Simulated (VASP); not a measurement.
# PrAs (F-43m) in VASP: single point with PBEsol

Aim: the single point of PrAs with PBEsol.

Everything below comes from runs of VASP 6.6.1. Logs are shortened: lines on timing, memory, paths and dates and some standing lists are left out, and cuts for length are marked.

### Step 1. The cell of the first run

It takes space group F-43m (No. 216, cubic). Conventional cell: a = 6.571 Å, b = 6.571 Å, c = 6.571 Å, α = 90.00°, β = 90.00°, γ = 90.00°. Pr (site symmetry -43m) has 4 As at 2.85 Å within 3.7 Å. As (site symmetry -43m) has 4 Pr at 2.85 Å within 3.7 Å.

### Step 2. Single point, PBEsol, collinear spin, ferromagnetic start

File POSCAR:

```
PrAs
1.0
    0.0000000000      3.2855877787      3.2855877787
    3.2855877787      0.0000000000      3.2855877787
    3.2855877787      3.2855877787      0.0000000000
Pr As
1 1
Direct
    0.0000000000      0.0000000000      0.0000000000
    0.2500000000      0.2500000000      0.2500000000
```

File INCAR.step1:

```
SYSTEM = PrAs
PREC = Accurate ; ENCUT = 520
EDIFF = 1E-7 ; ISMEAR = 0
SIGMA = 0.05 ; LREAL = .False.
LASPH = .True. ; NELM = 150
ALGO = Normal ; ISIF = 2
LWAVE = .False. ; LCHARG = .True.
ISPIN = 2 ; MAGMOM = 2.19 0
LMAXMIX = 6 ; GGA = PS
NBANDS = 20
```

File KPOINTS.step1:

```
Automatic mesh
0
Gamma
  8 8 8
  0 0 0
```

File INCAR.step2:

```
SYSTEM = PrAs
PREC = Accurate ; ENCUT = 520
EDIFF = 1E-7 ; ISMEAR = -5
SIGMA = 0.05 ; LREAL = .False.
LASPH = .True. ; NELM = 150
ALGO = Normal ; ISIF = 2
LWAVE = .False. ; LCHARG = .False.
ISPIN = 2 ; MAGMOM = 2.19 0
LORBIT = 10 ; LMAXMIX = 6
GGA = PS ; NBANDS = 20
NEDOS = 1001 ; ICHARG = 11
```

File KPOINTS.step2:

```
Automatic mesh
0
Gamma
  12 12 12
  0 0 0
```

Potentials or basis: VASP PAW PBE potentials, release 64 (Pr, As).

Run with:

```sh
$ cat potpaw_PBE.64/Pr/POTCAR potpaw_PBE.64/As/POTCAR > POTCAR
$ cp INCAR.step1 INCAR
$ cp KPOINTS.step1 KPOINTS
$ mpirun -np 1 vasp_std > vasp.out
$ cp INCAR.step2 INCAR
$ cp KPOINTS.step2 KPOINTS
$ mpirun -np 1 vasp_std > vasp.out
```

OUTCAR:

```text
SYSTEM = PrAs
   PREC = Accurate
   ENCUT = 520
   EDIFF = 1E-7
   ISMEAR = -5
   LREAL = .False.
   LASPH = .True.
   NELM = 150
   ISIF = 2
   ISPIN = 2
   LORBIT = 10
   GGA = PS
   ICHARG = 11

 ion  position               nearest neighbor table
   1  0.000  0.000  0.000-   2 2.85   2 2.85   2 2.85   2 2.85
   2  0.250  0.250  0.250-   1 2.85   1 2.85   1 2.85   1 2.85

  LATTYP: Found a face centered cubic cell.
 ALAT       =     6.5711755574

  Lattice vectors:

 A1 = (   0.0000000000,   3.2855877787,   3.2855877787)
 A2 = (   3.2855877787,   0.0000000000,   3.2855877787)
 A3 = (   3.2855877787,   3.2855877787,   0.0000000000)

Analysis of symmetry for initial positions (statically):
=====================================================================
 Subroutine PRICEL returns:
 Original cell was already a primitive cell.

 Routine SETGRP: Setting up the symmetry group for a
 face centered cubic supercell.

 Subroutine GETGRP returns: Found 24 space group operations
 (whereof 24 operations were pure point group operations)
 out of a pool of 48 trial point group operations.

The static configuration has the point symmetry T_d .

Analysis of symmetry for dynamics (positions and initial velocities):
=====================================================================
 Subroutine PRICEL returns:
 Original cell was already a primitive cell.

 Routine SETGRP: Setting up the symmetry group for a
 face centered cubic supercell.

 Subroutine GETGRP returns: Found 24 space group operations
 (whereof 24 operations were pure point group operations)
 out of a pool of 48 trial point group operations.

The dynamic configuration has the point symmetry T_d .

Analysis of structural, dynamic, and magnetic symmetry:
=====================================================================
 Subroutine PRICEL returns:
 Original cell was already a primitive cell.

 Routine SETGRP: Setting up the symmetry group for a
 face centered cubic supercell.

 Subroutine GETGRP returns: Found 24 space group operations
 (whereof 24 operations were pure point group operations)
 out of a pool of 48 trial point group operations.

The overall configuration has the point symmetry T_d .

 Subroutine INISYM returns: Found 24 space group operations
 (whereof 24 operations are pure point group operations),
[... 111 lines left out ...]
   EMIN   =  10.00;   EMAX   =-10.00  energy-range for DOS
   EFERMI =   0.00;   METHOD = LEGACY
   ISMEAR =    -5;   SIGMA  =   0.05  broadening in eV -4-tet -1-fermi 0-gaus
   EFERMI_NEDOS =   21; number of points for ismear=-14 and -15
   IALGO  =     38    algorithm
   IMIX   =      4    mixing-type and parameters
     AMIX     =   0.40;   BMIX     =  1.00
     AMIX_MAG =   1.60;   BMIX_MAG =  1.00
  volume/ion in A,a.u.               =      35.47       239.35
  Fermi-wavevector in a.u.,A,eV,Ry     =   1.036436  1.958581 14.615380  1.074200
  Thomas-Fermi vector in A             =   2.170827
   LORBIT       =     10    0 simple, 1 ext, 2 COOP (PROOUT), +10 PAW based schemes
   GGA     = PS    functional components
   LHFCALC =     F    Hartree Fock is set to
   AEXX    =    0.0000 exact exchange contribution
   IVDW    =     0    specifies the selected vdW correction
   LEPSILON=     F    determine dielectric tensor
   LRPA    =     F    only Hartree local field effects (RPA)
 spin polarized calculation
 Fermi weights with tetrahedron method with Bloechl corrections
  energy-cutoff  :      520.00
  volume of cell :       70.94
 maximum number of plane-waves:      1932

 number of electron      18.0000004 magnetization       2.0000275

 Free energy of the ion-electron system (eV)
  ---------------------------------------------------
  ext. energy  EPLUGINS =         0.00000000
  ---------------------------------------------------
  free energy    TOTEN  =       -12.60662089 eV

  energy without entropy =      -12.60662089  energy(sigma->0) =      -12.60662089

 E-fermi :   3.1307     XC(G=0):  -8.7381

 val. band max:        3.1268578723   @ k =   0.1667   0.0000   0.0000
 cond. band min:       3.1273102050   @ k =  -0.3333   0.5000   0.1667
 fundamental gap:      0.0004523327
 Fermi energy:         3.1307250473

 spin component 1

 k-point     1 :       0.0000    0.0000    0.0000
  band No.  band energies     occupation
      1     -32.8073      1.00000
      2     -14.7486      1.00000
      3     -14.7486      1.00000
      4     -14.7485      1.00000
      5      -6.6891      1.00000
      6       1.2657      1.00000
[... 541 lines left out ...]
     19       7.9694      0.00000
     20       8.3151      0.00000

 [... further k-points ...]

 spin component 2

 k-point     1 :       0.0000    0.0000    0.0000
  band No.  band energies     occupation
      1     -31.8717      1.00000
      2     -14.0550      1.00000
      3     -14.0550      1.00000
      4     -14.0550      1.00000
      5      -6.7339      1.00000
      6       1.3562      1.00000
[... 541 lines left out ...]
     19       8.3792      0.00000
     20       8.5343      0.00000

 [... further k-points ...]
[... 5 lines left out ...]
  --------------------------------------------------------------------------------------
  -------------------------------------------------------------------------------------
  Total       -0.2441683     -0.2441683     -0.2441683      0.0000000      0.0000000      0.0000000
  in kB       -5.5148116     -5.5148116     -5.5148116      0.0000000      0.0000000      0.0000000
  external PRESSURE =      -5.5148116 kB  Pullay stress =       0.0000000 kB

 VOLUME and BASIS-vectors are now :
 -----------------------------------------------------------------------------
  energy-cutoff  :      520.00
  volume of cell :       70.94
      direct lattice vectors                 reciprocal lattice vectors
     0.000000000  3.285587779  3.285587779    -0.152179772  0.152179772  0.152179772
     3.285587779  0.000000000  3.285587779     0.152179772 -0.152179772  0.152179772
     3.285587779  3.285587779  0.000000000     0.152179772  0.152179772 -0.152179772

 POSITION                                       TOTAL-FORCE (eV/Angst)
 -----------------------------------------------------------------------------------
      0.00000      0.00000      0.00000         0.000000      0.000000      0.000000
      1.64279      1.64279      1.64279        -0.000000     -0.000000     -0.000000
 -----------------------------------------------------------------------------------
    total drift:                               -0.000000     -0.000000     -0.000000

  FREE ENERGIE OF THE ION-ELECTRON SYSTEM (eV)
  ---------------------------------------------------
  free  energy   TOTEN  =       -12.6066208928 eV

  energy  without entropy=      -12.6066208928  energy(sigma->0) =      -12.60662089

 total charge

# of ion       s       p       d       f       tot
--------------------------------------------------
    1        1.961   5.328   0.522   2.118   9.928
    2        1.227   1.645   0.009   0.000   2.881
--------------------------------------------------
tot          3.188   6.973   0.530   2.118  12.809

 magnetization (x)

# of ion       s       p       d       f       tot
--------------------------------------------------
    1       -0.012  -0.038   0.019   1.947   1.917
    2       -0.004  -0.062   0.002   0.000  -0.064
--------------------------------------------------
tot         -0.016  -0.100   0.021   1.947   1.853
```

OUTCAR.step1:

```text
SYSTEM = PrAs
   PREC = Accurate
   ENCUT = 520
   EDIFF = 1E-7
   ISMEAR = 0
   LREAL = .False.
   LASPH = .True.
[... 1346 lines left out ...]
      0.00000      0.00000      0.00000         0.000000      0.000000     -0.000000
      1.64279      1.64279      1.64279        -0.000000     -0.000000      0.000000
 -----------------------------------------------------------------------------------
    total drift:                               -0.000000     -0.000000     -0.000000

  FREE ENERGIE OF THE ION-ELECTRON SYSTEM (eV)
  ---------------------------------------------------
  free  energy   TOTEN  =       -12.6155850410 eV

  energy  without entropy=      -12.5949316362  energy(sigma->0) =      -12.60525834
```

OSZICAR.step1:

```text
N       E                     dE             d eps       ncg     rms          rms(c)
DAV:   1     0.148087726238E+03    0.14809E+03   -0.64456E+03  2476   0.139E+03
DAV:   2     0.810833160911E+01   -0.13998E+03   -0.12440E+03  3420   0.233E+02
[... 12 lines left out ...]
DAV:  15    -0.126155963532E+02   -0.21790E-04   -0.30559E-05  3664   0.488E-02    0.426E-02
DAV:  16    -0.126155886076E+02    0.77456E-05   -0.67905E-06  3804   0.446E-02    0.232E-02
DAV:  17    -0.126155863140E+02    0.22936E-05   -0.20770E-06  3788   0.251E-02    0.140E-02
DAV:  18    -0.126155852140E+02    0.11000E-05   -0.22133E-06  3784   0.274E-02    0.493E-03
DAV:  19    -0.126155849948E+02    0.21918E-06   -0.23772E-07  3016   0.824E-03    0.250E-03
DAV:  20    -0.126155850410E+02   -0.46226E-07   -0.19686E-07  2416   0.692E-03
   1 F= -.12615585E+02 E0= -.12605258E+02  d E =-.206534E-01  mag=     2.0000
```

Wall time 2 min (1 thread of Intel Xeon 6975P-C (Granite Rapids), shared host); peak memory 0.35 GiB.

What came out:

```yaml
Net_moment: 2.00 μB per cell
Site_moments: Pr +1.92; As -0.06 μB
Valence_electrons_inside_the_program's_atomic_spheres: Pr 9.93; As 2.88
```

Caveat: the magnetic or orbital state may not be the lowest; the PAW data sets were made with another functional, which shifts forces and pressure a little; spin-orbit coupling is left out, which moves the levels of the heavy elements; semilocal functionals describe open f shells poorly, which spoils levels, moments and volumes; tetrahedron occupations give inexact forces and stress in metals.
